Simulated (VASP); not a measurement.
A cell of CdS (zinc blende) near equilibrium:

```yaml
crystal:
  lattice:
    - [0.00000, 2.91323, 2.91323]
    - [2.91323, 0.00000, 2.91323]
    - [2.91323, 2.91323, 0.00000]
  atoms:
    - { symbol: Cd, position: [0.00000, 0.00000, 0.00000] }
    - { symbol: S, position: [0.25000, 0.25000, 0.25000] }
```

Computed with PBEsol GGA, VASP's PBE PAW potentials (set 64) (plane waves; VASP).

```tsv
run	ΔE (meV/atom)	σxx	σyy	σzz	largest shear component, with its sign (GPa)	gap (eV)
as it is	0.0	0.30	0.30	0.30	0.00	1.02
after one change	6.4	2.42	2.16	2.42	0.00	1.06
```
Stress is in GPa, positive when the cell is compressed; gaps are those on the k-mesh, and 0.00 means metallic.

### Question
What was changed between the two runs?
(A) biaxial strain of +3.0 % in the xy plane
(B) shear strain γ_xy = -2.0 % with the ions relaxed
(C) biaxial strain of -1.5 % in the xz plane

### Answer
C, biaxial strain of -1.5 % in the xz plane

The compound is CdS in the zinc blende structure, a metastable form; wurtzite is the usual one.
